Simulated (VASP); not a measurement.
Molecule: OC3ClH7, in a box.

```
O C Cl H
1.0
    15.18937    0.00000    0.00000
     0.00000   15.68937    0.00000
     0.00000    0.00000   16.18937
O C Cl H
1 3 1 7
Cartesian
  8.5774 9.7838 8.9509
  8.4254 8.6610 8.0784
  7.2008 7.8141 8.4260
  7.1114 6.5772 7.5504
  5.6532 5.5942 7.9197
  7.7784 10.3353 8.8758
  9.3471 8.0722 8.2032
  8.3791 8.9881 7.0213
  6.2878 8.4192 8.2977
  7.2552 7.5254 9.4865
  7.0462 6.8362 6.4855
  7.9751 5.9165 7.7005
```

Base run:

| Quantity | Value |
| --- | --- |
| Program | VASP 6.6.1 |
| Functional | RPBE |
| Potentials or basis | VASP PAW PBE potentials, release 64 (O, C, Cl, H) |
| Cutoff | 400 eV |
| k mesh | 1 × 1 × 1 |
| Occupations | gaussian, width 0.01 eV |
| Spin | no spin polarisation |

Its results: gap between the frontier levels 5.52 eV; largest force 0.318 eV/Å.

Task: After a change of settings the same cell gave: gap between the frontier levels 5.63 eV; largest force 0.371 eV/Å. Which change was it?
A. functional from RPBE to PBEsol
B. functional from RPBE to optB86b-vdW
C. functional from RPBE to rev-vdW-DF2

Result: A.

Caveats: the PAW data sets were made with another functional, which shifts forces and pressure a little.

Timing: 10 timed runs behind this (inputs of 12 atoms) needed 52 s to 13 min of wall time each (median 88 s), on 4 MPI ranks of Intel Xeon 6975P-C (Granite Rapids). Among them: RPBE single point, 79 s; PBE+D4 single point, 88 s; PBE+D3 single point, 98 s; optB86b-vdW single point, 13 min. Each time covers all that its run computed. The hosts were shared with other jobs, which can slow a run.
